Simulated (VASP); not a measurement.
Input of a VASP 6.6.1 run:

File INCAR:

```
ALGO = Fast ; DIPOL = 0.5 0.5 0.353
EDIFF = 1E-7 ; ENCUT = 520
GGA = PE ; IDIPOL = 3
ISIF = 2 ; ISMEAR = 0
IVDW = 12 ; LASPH = True
LCHARG = False ; LDIPOL = True
LREAL = False ; LWAVE = False
NBANDS = 24 ; NELM = 100
PREC = Accurate ; SIGMA = 0.05
```

KPOINTS

```
k-points
0
Gamma
  9 9 1
```

Contents of POSCAR:

```
TePtCSeO
1.0
    3.8468048612      0.0000000000      0.0000000000
   -1.9234024306      3.3314307332      0.0000000000
    0.0000000000      0.0000000000     21.2824599804
Pt Se Te O C
1 1 1 1 1
Direct
    0.0000000000      0.0000000000      0.2550918819
    0.3333333333      0.6666666667      0.3163384302
    0.6666666667      0.3333333333      0.1879481979
    0.8333333333      1.0000000000      0.4760943984
    0.8333333333      1.0000000000      0.5301295053
```

Potentials or basis: VASP PAW PBE potentials, release 64 (Pt, Se, Te, O, C).

Run with:

```sh
$ cat potpaw_PBE.64/Pt/POTCAR potpaw_PBE.64/Se/POTCAR potpaw_PBE.64/Te/POTCAR potpaw_PBE.64/O/POTCAR potpaw_PBE.64/C/POTCAR > POTCAR
$ mpirun -np 1 vasp_std > vasp.out
```

(1) Predict the dispersion energy per atom.

(2) Estimate the largest force.

(3) Predict the band gap on the k mesh.

Answers

(1) -0.220 eV.

(2) 0.727 eV/Å.

(3) 0.96 eV, indirect (least direct gap 1.28 eV).

Caveat: the standard files for N, O and F lose accuracy on very short bonds; spin-orbit coupling is left out, which moves the levels of the heavy elements.

Run time: the PBE+D3(BJ) single point behind this (5 atoms in its input) took 9.7 min of wall time on one MPI rank of Intel Xeon Platinum 8488C (Sapphire Rapids). The host was shared, so the time is rough.
